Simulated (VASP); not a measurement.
# MgZn3S4 (Cmmm) in VASP: relaxation of cell and atoms with PBE

Aim: the relaxation of cell and atoms of MgZn3S4 with PBE.

All numbers are computed with VASP 6.6.1; they aren't measurements. Logs are shortened: lines on timing, memory, paths and dates and some standing lists are left out, and cuts for length are marked.

### 1 The cell of the first run

Symmetry: Cmmm, No. 65, orthorhombic system. Conventional cell: a = 7.258 Å, b = 10.253 Å, c = 3.651 Å, α = 90.00°, β = 90.00°, γ = 90.00°. Within 3.4 Å of Mg (site symmetry mmm) lie 6 S at 2.60 Å. Zn (site symmetry mmm) has 6 S at 2.53 to 2.55 Å within 3.3 Å. Within 3.4 Å of Zn (site symmetry 2/m) lie 6 S at 2.56 to 2.57 Å. S (site symmetry m2m) has 5 Zn at 2.53 to 2.57 Å and 1 Mg at 2.60 Å within 3.3 Å. Within 3.4 Å of S (site symmetry 2mm) lie 4 Zn at 2.55 to 2.56 Å and 2 Mg at 2.60 Å.

### 2 Relaxation of cell and atoms, PBE

File INCAR:

```
SYSTEM = MgZn3S4
PREC = Accurate
ENCUT = 600
EDIFF = 1E-7
ISMEAR = 0
SIGMA = 0.1
LREAL = .FALSE.
LASPH = .TRUE.
NELM = 120
ALGO = Normal
ISIF = 3
LWAVE = .FALSE.
LCHARG = .FALSE.
GGA = PE
IBRION = 2
NSW = 90
EDIFFG = -0.04
GGA_COMPAT = .FALSE.
NELMIN = 4
```

File KPOINTS:

```
Automatic mesh
0
G
  4 4 6
  0 0 0
```

File POSCAR:

```
MgZn3S4
1.0
    3.6290054940     -5.1266309947      0.0000000000
    3.6290054940      5.1266309947      0.0000000000
    0.0000000000      0.0000000000      3.6508677665
Mg Zn S
1 3 4
Direct
    0.5000000000      0.5000000000      0.0000000000
    0.0000000000      0.0000000000      0.0000000000
    0.0000000000      0.5000000000      0.5000000000
    0.5000000000      0.0000000000      0.5000000000
    0.7532166911      0.2467833089      0.0000000000
    0.7541800368      0.7541800368      0.5000000000
    0.2467833089      0.7532166911      0.0000000000
    0.2458199632      0.2458199632      0.5000000000
```

Potentials or basis: VASP PAW PBE potentials, release 64 (Mg, Zn, S).

Launch:

```sh
$ cat potpaw_PBE.64/Mg/POTCAR potpaw_PBE.64/Zn/POTCAR potpaw_PBE.64/S/POTCAR > POTCAR
$ mpirun -np 1 vasp_std > vasp.out
```

OUTCAR:

```text
SYSTEM = MgZn3S4
   PREC = Accurate
   ENCUT = 600
   EDIFF = 1E-7
   ISMEAR = 0
   LREAL = .FALSE.
   LASPH = .TRUE.
   NELM = 120
   ISIF = 3
   GGA = PE
   IBRION = 2
   NSW = 90
   EDIFFG = -0.04
   NELMIN = 4

 ion  position               nearest neighbor table
   1  0.500  0.500  0.000-   6 2.60   8 2.60   6 2.60   8 2.60   7 2.60   5 2.60
   2  0.000  0.000  0.000-   5 2.53   7 2.53   6 2.55   8 2.55   6 2.55   8 2.55
   3  0.000  0.500  0.500-   6 2.56   8 2.56   7 2.57   5 2.57   5 2.57   7 2.57
   4  0.500  0.000  0.500-   6 2.56   8 2.56   7 2.57   5 2.57   5 2.57   7 2.57
   5  0.753  0.247  0.000-   2 2.53   3 2.57   4 2.57   3 2.57   4 2.57   1 2.60
   6  0.754  0.754  0.500-   2 2.55   2 2.55   4 2.56   3 2.56   1 2.60   1 2.60
   7  0.247  0.753  0.000-   2 2.53   3 2.57   4 2.57   3 2.57   4 2.57   1 2.60
   8  0.246  0.246  0.500-   2 2.55   2 2.55   4 2.56   3 2.56   1 2.60   1 2.60

  LATTYP: Found a base centered orthorhombic cell.
 ALAT       =     7.2580109880
 B/A-ratio  =     1.4126820704
 C/A-ratio  =     0.5030121575

  Lattice vectors:

 A1 = (   3.6290054940,  -5.1266309947,   0.0000000000)
 A2 = (   3.6290054940,   5.1266309947,   0.0000000000)
 A3 = (   0.0000000000,   0.0000000000,   3.6508677665)

Analysis of symmetry for initial positions (statically):
=====================================================================
 Subroutine PRICEL returns:
 Original cell was already a primitive cell.

 Routine SETGRP: Setting up the symmetry group for a
 base centered orthorhombic supercell.

 Subroutine GETGRP returns: Found  8 space group operations
 (whereof  8 operations were pure point group operations)
 out of a pool of  8 trial point group operations.

The static configuration has the point symmetry D_2h.

Analysis of symmetry for dynamics (positions and initial velocities):
=====================================================================
 Subroutine PRICEL returns:
 Original cell was already a primitive cell.

 Routine SETGRP: Setting up the symmetry group for a
 base centered orthorhombic supercell.

 Subroutine GETGRP returns: Found  8 space group operations
 (whereof  8 operations were pure point group operations)
 out of a pool of  8 trial point group operations.

The dynamic configuration has the point symmetry D_2h.

 Subroutine INISYM returns: Found  8 space group operations
 (whereof  8 operations are pure point group operations),
 and found     1 'primitive' translations

----------------------------------------------------------------------------------------

                                     Primitive cell

  volume of cell :     135.8457

  direct lattice vectors                    reciprocal lattice vectors
     3.629005494 -5.126630995  0.000000000     0.137778794 -0.097529937  0.000000000
     3.629005494  5.126630995  0.000000000     0.137778794  0.097529937  0.000000000
     0.000000000  0.000000000  3.650867766     0.000000000  0.000000000  0.273907483

  length of vectors
     6.281084797  6.281084797  3.650867766     0.168804872  0.168804872  0.273907483

  position of ions in fractional coordinates (direct lattice)
     0.500000000  0.500000000  0.000000000
     0.000000000  0.000000000  0.000000000
     1.000000000  0.500000000  0.500000000
     0.500000000  1.000000000  0.500000000
     0.753216691  0.246783309  0.000000000
     0.754180037  0.754180037  0.500000000
     0.246783309  0.753216691  0.000000000
     0.245819963  0.245819963  0.500000000

  ion indices of the primitive-cell ions
   primitive index   ion index
                 1           1
                 2           2
                 3           3
                 4           4
                 5           5
                 6           6
                 7           7
                 8           8

----------------------------------------------------------------------------------------

 KPOINTS: Automatic mesh

Automatic generation of k-mesh.
 Grid dimensions read from file:
 generate k-points for:    4    4    6

 Generating k-lattice:

  Cartesian coordinates                     Fractional coordinates (reciprocal lattice)
     0.034444698 -0.024382484  0.000000000     0.250000000 -0.000000000  0.000000000
     0.034444698  0.024382484  0.000000000    -0.000000000  0.250000000  0.000000000
     0.000000000  0.000000000  0.045651247     0.000000000  0.000000000  0.166666667

  Length of vectors
     0.042201218  0.042201218  0.045651247

  Shift w.r.t. Gamma in fractional coordinates (k-lattice)
     0.000000000  0.000000000  0.000000000

 Subroutine IBZKPT returns following result:
 ===========================================

 Found     28 irreducible k-points:

 Following reciprocal coordinates:
            Coordinates               Weight
  0.000000  0.000000  0.000000      1.000000
  0.250000  0.000000  0.000000      4.000000
  0.500000  0.000000  0.000000      2.000000
  0.250000  0.250000  0.000000      2.000000
  0.500000  0.250000  0.000000      4.000000
 -0.250000  0.250000  0.000000      2.000000
[... 16 lines left out ...]
  0.250000  0.000000  0.500000      4.000000
  0.500000  0.000000  0.500000      2.000000
 [... further k-points ...]
   k-points           NKPTS =     28   k-points in BZ     NKDIM =     28   number of bands    NBANDS=     37
   number of dos      NEDOS =    301   number of ions     NIONS =      8
   total plane-waves  NPLWV =  75000
   dimension x,y,z NGX =    50 NGY =   50 NGZ =   30
   dimension x,y,z NGXF=   100 NGYF=  100 NGZF=   60
   ions per type =               1   3   4
   NGX,Y,Z   is equivalent  to a cutoff of  13.23, 13.23, 13.66 a.u.
   NGXF,Y,Z  is equivalent  to a cutoff of  26.47, 26.47, 27.32 a.u.
 SYSTEM =  MgZn3S4
   PREC   = accura    normal or accurate (medium, high low for compatibility)
   ISTART =      0    job   : 0-new  1-cont  2-samecut
   ICHARG =      2    charge: 1-file 2-atom 10-const
   ISPIN  =      1    spin polarized calculation?
   LNONCOLLINEAR =      F non collinear calculations
   LSORBIT =      F    spin-orbit coupling
   LASPH  =      T    aspherical Exc in radial PAW
   ENCUT  =  600.0 eV  44.10 Ry    6.64 a.u.  12.54 12.54  7.29*2*pi/ulx,y,z
   NELM   =    120;   NELMIN=  4; NELMDL= -5     # of ELM steps
   EDIFF  = 0.1E-06   stopping-criterion for ELM
   LREAL  =      F    real-space projection
   EDIFFG = -.4E-01   stopping-criterion for IOM
   NSW    =     90    number of steps for IOM
   IBRION =      2    ionic relax: 0-MD 1-quasi-New 2-CG
   NFREE  =      1    steps in history (QN), initial steepest desc. (CG)
   ISIF   =      3    stress and relaxation
   ISYM   =      2    0-nonsym 1-usesym 2-fastsym
   POTIM  = 0.5000    time-step for ionic-motion
   TEBEG  =    0.0;   TEEND  =   0.0 temperature during run
   PSTRESS=    0.0 pullay stress
   NELECT =      62.0000    total number of electrons
   NUPDOWN=      -1.0000    fix difference up-down
   EMIN   =  10.00;   EMAX   =-10.00  energy-range for DOS
   EFERMI =   0.00;   METHOD = LEGACY
   ISMEAR =     0;   SIGMA  =   0.10  broadening in eV -4-tet -1-fermi 0-gaus
   EFERMI_NEDOS =   21; number of points for ismear=-14 and -15
   IALGO  =     38    algorithm
   IMIX   =      4    mixing-type and parameters
     AMIX     =   0.40;   BMIX     =  1.00
     AMIX_MAG =   1.60;   BMIX_MAG =  1.00
  volume/ion in A,a.u.               =      16.98       114.59
  Fermi-wavevector in a.u.,A,eV,Ry     =   1.260444  2.381893 21.615826  1.588718
  Thomas-Fermi vector in A             =   2.393953
   LORBIT       =      0    0 simple, 1 ext, 2 COOP (PROOUT), +10 PAW based schemes
   GGA     = PE    functional components
   LHFCALC =     F    Hartree Fock is set to
   AEXX    =    0.0000 exact exchange contribution
   IVDW    =     0    specifies the selected vdW correction
   LEPSILON=     F    determine dielectric tensor
   LRPA    =     F    only Hartree local field effects (RPA)
 conjugate gradient relaxation of ions
 non-spin polarized calculation
 Gauss-broadening in eV      SIGMA  =   0.10
  energy-cutoff  :      600.00
  volume of cell :      135.85
 maximum number of plane-waves:      4597
   NGX = 25   NGY = 25   NGZ = 15

 number of electron      62.0000010 magnetization

 Free energy of the ion-electron system (eV)
  ---------------------------------------------------
  ext. energy  EPLUGINS =         0.00000000
  ---------------------------------------------------
  free energy    TOTEN  =       -27.07391258 eV

  energy without entropy =      -27.07111079  energy(sigma->0) =      -27.07251168

 E-fermi :   3.7844     XC(G=0): -10.4677

 val. band max:        3.7283231224   @ k =   0.5000   0.5000   0.5000
 cond. band min:       3.9781737448   @ k =   0.0000   0.0000   0.0000
 fundamental gap:      0.2498506223
 Fermi energy:         3.7843922473

 k-point     1 :       0.0000    0.0000    0.0000
  band No.  band energies     occupation
      1      -9.7187      2.00000
      2      -8.1723      2.00000
      3      -8.1488      2.00000
      4      -7.9370      2.00000
      5      -3.0441      2.00000
      6      -2.9724      2.00000
[... 29 lines left out ...]
     36       8.8330      0.00000
     37       9.3247      0.00000

 k-point     2 :       0.2500    0.0000    0.0000
  band No.  band energies     occupation
      1      -9.5489      2.00000
      2      -8.4709      2.00000
      3      -8.1355      2.00000
      4      -7.9767      2.00000
      5      -2.8629      2.00000
      6      -2.7452      2.00000
[... 29 lines left out ...]
     36       9.0766      0.00000
     37       9.4025      0.00000

 k-point     3 :       0.5000    0.0000    0.0000
  band No.  band energies     occupation
      1      -9.1481      2.00000
      2      -8.9968      2.00000
      3      -8.0755      2.00000
      4      -8.0531      2.00000
      5      -2.6684      2.00000
      6      -2.5676      2.00000
[... 29 lines left out ...]
     36      10.2447      0.00000
     37      10.4542      0.00000

 k-point     4 :       0.2500    0.2500    0.0000
  band No.  band energies     occupation
      1      -9.2846      2.00000
      2      -8.5985      2.00000
      3      -8.5220      2.00000
      4      -7.8760      2.00000
      5      -2.7424      2.00000
      6      -2.6329      2.00000
[... 29 lines left out ...]
     36       9.3655      0.00000
     37       9.5418      0.00000
[... 683 lines left out ...]
      1      -8.3363      2.00000
      2      -8.3186      2.00000
      3      -7.8832      2.00000
      4      -7.7972      2.00000
      5      -2.8370      2.00000
      6      -2.6686      2.00000
[... 29 lines left out ...]
     36      10.1898      0.00000
     37      10.3629      0.00000

 k-point    23 :       0.2500    0.0000    0.5000
  band No.  band energies     occupation
      1      -8.2595      2.00000
      2      -8.2554      2.00000
      3      -7.9443      2.00000
      4      -7.8779      2.00000
      5      -2.7771      2.00000
      6      -2.6511      2.00000
[... 29 lines left out ...]
     36       9.6271      0.00000
     37       9.7691      0.00000

 k-point    24 :       0.5000    0.0000    0.5000
  band No.  band energies     occupation
      1      -8.1275      2.00000
      2      -8.0774      2.00000
      3      -8.0703      2.00000
      4      -8.0639      2.00000
      5      -2.6654      2.00000
      6      -2.6624      2.00000
[... 29 lines left out ...]
     36      10.2030      0.00000
     37      10.3929      0.00000

 [... further k-points ...]

------------------------ aborting loop because EDIFF is reached ----------------------------------------

  FORCE on cell =-STRESS in cart. coord.  units (eV):
  Direction    XX          YY          ZZ          XY          YZ          ZX
  --------------------------------------------------------------------------------------
  -------------------------------------------------------------------------------------
  Total        0.0684559      0.0592173     -0.3119969      0.0000000      0.0000000      0.0000000
  in kB        0.8073758      0.6984152     -3.6797222      0.0000000      0.0000000      0.0000000
  external PRESSURE =      -0.7246438 kB  Pullay stress =       0.0000000 kB

 VOLUME and BASIS-vectors are now :
 -----------------------------------------------------------------------------
  energy-cutoff  :      600.00
  volume of cell :      135.85
      direct lattice vectors                 reciprocal lattice vectors
     3.629005494 -5.126630995  0.000000000     0.137778794 -0.097529937  0.000000000
     3.629005494  5.126630995  0.000000000     0.137778794  0.097529937  0.000000000
     0.000000000  0.000000000  3.650867766     0.000000000  0.000000000  0.273907483

 POSITION                                       TOTAL-FORCE (eV/Angst)
 -----------------------------------------------------------------------------------
      3.62901      0.00000      0.00000        -0.000000     -0.000000     -0.000000
      0.00000      0.00000      0.00000        -0.000000     -0.000000     -0.000000
      1.81450      2.56332      1.82543        -0.000000     -0.000000     -0.000000
      1.81450     -2.56332      1.82543        -0.000000     -0.000000     -0.000000
      3.62901     -2.59630      0.00000        -0.000000     -0.007512      0.000000
      5.47385      0.00000      1.82543        -0.018352     -0.000000      0.000000
      3.62901      2.59630      0.00000        -0.000000      0.007512     -0.000000
      1.78416      0.00000      1.82543         0.018352     -0.000000     -0.000000
 -----------------------------------------------------------------------------------
    total drift:                                0.000000      0.000000      0.000000

  FREE ENERGIE OF THE ION-ELECTRON SYSTEM (eV)
  ---------------------------------------------------
  free  energy   TOTEN  =       -27.0739125786 eV

  energy  without entropy=      -27.0711107867  energy(sigma->0) =      -27.07251168

 reached required accuracy - stopping structural energy minimisation
```

It took 5.4 min on 1 thread of Oxide Virtual Turin-like, shared host; peak memory 0.33 GiB.

What came out:

| Property | Result |
| --- | --- |
| Free energy | -27.0739 eV |
| Pressure after relaxing | -0.1 GPa |
| Largest force after relaxing | 0.018 eV/Å |
| Band gap on the k mesh | 0.01 eV (least direct gap 0.04 eV) |

Forces in eV/Å, atoms in the order of the input:
```
Mg   0.000  0.000  0.000
Zn   0.000  0.000  0.000
Zn   0.000  0.000  0.000
Zn   0.000  0.000  0.000
S    0.000 -0.008  0.000
S   -0.018  0.000  0.000
S    0.000  0.008  0.000
S    0.018  0.000  0.000
```

Stress tensor (GPa, compression positive):
```
 0.08  0.00  0.00
 0.00  0.07  0.00
 0.00  0.00 -0.37
```

Final structure:
```yaml
crystal:
  lattice:
    - [3.62901, -5.12663, 0.00000]
    - [3.62901, 5.12663, 0.00000]
    - [0.00000, 0.00000, 3.65087]
  atoms:
    - { symbol: Mg, position: [0.50000, 0.50000, 0.00000] }
    - { symbol: Zn, position: [0.00000, 0.00000, 0.00000] }
    - { symbol: Zn, position: [0.00000, 0.50000, 0.50000] }
    - { symbol: Zn, position: [0.50000, 0.00000, 0.50000] }
    - { symbol: S, position: [0.75322, 0.24678, 0.00000] }
    - { symbol: S, position: [0.75418, 0.75418, 0.50000] }
    - { symbol: S, position: [0.24678, 0.75322, 0.00000] }
    - { symbol: S, position: [0.24582, 0.24582, 0.50000] }
```

Levels at points of the mesh, in eV from the valence-band top:
```tsv
k point	band 29	band 30	band 31	band 32	band 33	band 34
(0.00, 0.00, 0.00)	-0.38	-0.07	0.00	0.26	2.33	3.95
(0.50, 0.00, 0.00)	-0.46	-0.24	-0.20	2.48	2.87	4.15
(0.50, 0.50, 0.00)	-1.28	-0.59	-0.17	3.10	3.31	4.37
(0.00, 0.00, 0.50)	-2.57	-0.54	-0.14	3.53	3.66	4.46
(0.50, 0.00, 0.50)	-1.43	-1.21	-1.12	2.34	2.36	2.79
(0.50, 0.50, 0.50)	-0.39	-0.22	-0.04	0.01	1.11	4.01
```

Caveat: the relaxation stopped at its first step, so nothing moved; the smearing spreads over this small gap; semilocal functionals underestimate gaps, and a narrow one can read as zero.

The gap in the log of VASP goes by the Fermi energy; the results here count the filled bands.